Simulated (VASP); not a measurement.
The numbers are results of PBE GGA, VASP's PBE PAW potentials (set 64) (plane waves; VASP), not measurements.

The input files of a VASP run:

POSCAR:
```
Cu
1
    0.0000000000     1.7777620000     1.7797720000
    1.7966010000     0.0000000000     1.7797720000
    1.7966010000     1.7777620000     0.0000000000
Cu
1
Direct
  0.0000000000   0.0000000000   0.0000000000
```

**INCAR**
```
SYSTEM = Cu
PREC = Accurate; ENCUT = 400; LREAL = F
LASPH = T; KSPACING = 0.8; KGAMMA = T
EDIFF = 1E-6; NELM = 100; ALGO = Normal
LMAXMIX = 4
ISMEAR = 1; SIGMA = 0.1
GGA = PE
ISIF = 2
LWAVE = F; LCHARG = F
```

POTCAR, in this order: Cu (PBE.64 set). Program: vasp_std.

What VASP printed:

**OSZICAR**
```
       N       E                     dE             d eps       ncg     rms          rms(c)
DAV:   1     0.329420668893E+02    0.32942E+02   -0.49494E+03   324   0.174E+03
DAV:   2    -0.418663641015E+01   -0.37129E+02   -0.36151E+02   324   0.189E+02
DAV:   3    -0.446268865792E+01   -0.27605E+00   -0.27544E+00   401   0.239E+01
DAV:   4    -0.446420038212E+01   -0.15117E-02   -0.15117E-02   409   0.154E+00
DAV:   5    -0.446422419930E+01   -0.23817E-04   -0.23816E-04   405   0.157E-01    0.774E+00
DAV:   6    -0.388285968883E+01    0.58136E+00   -0.15948E+01   333   0.912E+01    0.360E+00
DAV:   7    -0.355596762159E+01    0.32689E+00   -0.23810E+00   342   0.348E+01    0.589E-01
DAV:   8    -0.354383871193E+01    0.12129E-01   -0.48491E-03   382   0.142E+00    0.310E-01
DAV:   9    -0.354209343422E+01    0.17453E-02   -0.11170E-02   362   0.224E+00    0.170E-02
DAV:  10    -0.354210257813E+01   -0.91439E-05   -0.21441E-05   376   0.706E-02    0.717E-03
DAV:  11    -0.354210218464E+01    0.39349E-06   -0.51420E-07   264   0.203E-02
   1 F= -.35421022E+01 E0= -.35424328E+01  d E =0.991833E-03
```

File OUTCAR:
```
------------------------ aborting loop because EDIFF is reached ----------------------------------------
  FORCE on cell =-STRESS in cart. coord.  units (eV):
  Direction    XX          YY          ZZ          XY          YZ          ZX
  --------------------------------------------------------------------------------------
  Total        0.9652884      0.5597166      0.5578709      0.0000000     -0.0000000      0.0000000
  in kB      136.0341813     78.8785916     78.6184787      0.0000000     -0.0000000      0.0000000
  external PRESSURE =      97.8437505 kB  Pullay stress =       0.0000000 kB
  volume of cell :       11.37
      direct lattice vectors                 reciprocal lattice vectors
     0.000000000  1.777762000  1.779772000    -0.278303307  0.281252496  0.280934861
     1.796601000  0.000000000  1.779772000     0.278303307 -0.281252496  0.280934861
     1.796601000  1.777762000  0.000000000     0.278303307  0.281252496 -0.280934861
 POSITION                                       TOTAL-FORCE (eV/Angst)
 -----------------------------------------------------------------------------------
      0.00000      0.00000      0.00000        -0.000000      0.000000      0.000000
 -----------------------------------------------------------------------------------
    total drift:                                0.000000      0.000000      0.000000
  FREE ENERGIE OF THE ION-ELECTRON SYSTEM (eV)
  ---------------------------------------------------
  free  energy   TOTEN  =        -3.5421021846 eV

  energy  without entropy=       -3.5430940181  energy(sigma->0) =       -3.54243280
```
(Selected blocks of OUTCAR.)

**OUTCAR**
```
 val. band max:        7.7877707594   @ k =   0.5000   0.2500   0.2500

 cond. band min:       8.9800970521   @ k =  -0.2500   0.2500   0.2500


 Fermi energy:         8.9406540472

 k-point     1 :       0.0000    0.0000    0.0000
  band No.  band energies     occupation
      1      -1.5817      2.00000
      2       4.8585      2.00000
      3       4.9257      2.00000
      4       4.9315      2.00000
      5       5.7630      2.00000
      6       5.7908      2.00000
      7      30.9690      0.00000
      8      33.8821      0.00000
      9      33.9157      0.00000

 k-point     2 :       0.2500   -0.0000    0.0000
  band No.  band energies     occupation
      1       0.5933      2.00000
      2       4.6338      2.00000
      3       5.0452      2.00000
      4       5.0933      2.00000
      5       5.8615      2.00000
      6       5.8632      2.00000
      7      20.8321      0.00000
      8      30.8675      0.00000
      9      31.4921      0.00000

 k-point     3 :       0.5000   -0.0000    0.0000
  band No.  band energies     occupation
      1       2.7607      2.00000
      2       4.8466      2.00000
      3       4.8901      2.00000
      4       6.3651      2.00000
      5       6.3879      2.00000
      6       6.9499      2.00000
      7      12.0083      0.00000
      8      29.4051      0.00000
      9      30.6306      0.00000

 k-point     4 :       0.2500    0.2500    0.0000
  band No.  band energies     occupation
      1       1.2599      2.00000
      2       4.1562      2.00000
      3       5.2990      2.00000
      4       5.5767      2.00000
      5       5.6101      2.00000
      6       6.0636      2.00000
      7      25.5490      0.00000
      8      25.5502      0.00000
      9      26.8531      0.00000

 k-point     5 :       0.5000    0.2500    0.0000
  band No.  band energies     occupation
      1       3.4289      2.00000
      2       4.0122      2.00000
      3       4.9362      2.00000
...
```

The compound is Cu in the fcc structure. The cell was not relaxed at this level and is slightly strained from cubic to orthorhombic. The run is one of a series of settings (KGAMMA = .TRUE., KSPACING = 0.8, KPOINTS file removed against the base run), some of them coarse on purpose. Here KSPACING = 0.8 gives only a 4×4×4 k-mesh, too coarse for copper: the gap between the printed band edges is an artefact of the mesh, as copper is a metal, and the stress and its differences between the axes are not converged.
